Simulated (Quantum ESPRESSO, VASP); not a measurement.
An input for Quantum ESPRESSO (PBE, SSSP 1.1.2 efficiency (PBE) pseudopotentials):

```
&control
   calculation = 'scf'
   prefix = 'scf'
   outdir = './tmp/'
   pseudo_dir = './'
   tprnfor = .true.
   tstress = .true.
/
&system
   ibrav = 0
   nat = 3
   ntyp = 2
   ecutwfc = 45
   ecutrho = 360
   occupations = 'smearing'
   smearing = 'fd'
   degauss = 0.0036749
/
&electrons
   conv_thr = 1.0d-9
/
ATOMIC_SPECIES
Cd   112.4140  Cd.pbe-dn-rrkjus_psl.0.3.1.UPF
F     18.9984  f_pbe_v1.4.uspp.F.UPF
ATOMIC_POSITIONS angstrom
Cd    0.00000000    0.00000000    0.00000000
F     1.34750000    1.34750000    1.34750000
F     4.04250000    4.04250000    4.04250000
K_POINTS automatic
7 7 7  0 0 0
CELL_PARAMETERS angstrom
   0.00000000     2.69500000     2.69500000
   2.69500000     0.00000000     2.69500000
   2.69500000     2.69500000     0.00000000
```

### Question
Translate it to VASP.

### Answer
One set of files that does it:

### INCAR
```
! general
SYSTEM  = CdF2
PREC    = Accurate
ENCUT   = 400   ! plane-wave cut-off (eV)
LREAL   = .False.   ! projection in real space or not
LASPH   = .True.   ! aspherical one-centre terms

! electronic loop
EDIFF   = 1E-6   ! SCF stop (eV)
NELM    = 100   ! most electronic steps
ALGO    = Normal   ! blocked Davidson
LMAXMIX = 4   ! l cut-off of mixed one-centre charges

! smearing
ISMEAR  = -1   ! Fermi-Dirac
SIGMA   = 0.05

! functional
GGA     = PE   ! PBE

! ions
ISIF    = 2

! output
LWAVE   = .False.
LCHARG  = .False.
```

### KPOINTS
```
Regular mesh
0
G
  7 7 7
0 0 0
```

### POSCAR
```
CdF2
1
    0.0000000000     2.6950000000     2.6950000000
    2.6950000000     0.0000000000     2.6950000000
    2.6950000000     2.6950000000     0.0000000000
Cd F
1 2
Direct
  0.0000000000   0.0000000000   0.0000000000
  0.2500000000   0.2500000000   0.2500000000
  0.7500000000   0.7500000000   0.7500000000
```

POTCAR, in this order: Cd F (PBE.64 set). Program: vasp_std.

The two runs describe the same crystal, functional and task. Each code takes its own potentials, basis and convergence tests.

The structure is a typed CdF2 crystal (Fm-3m). The cell was not relaxed at this level, and it may have been scaled.
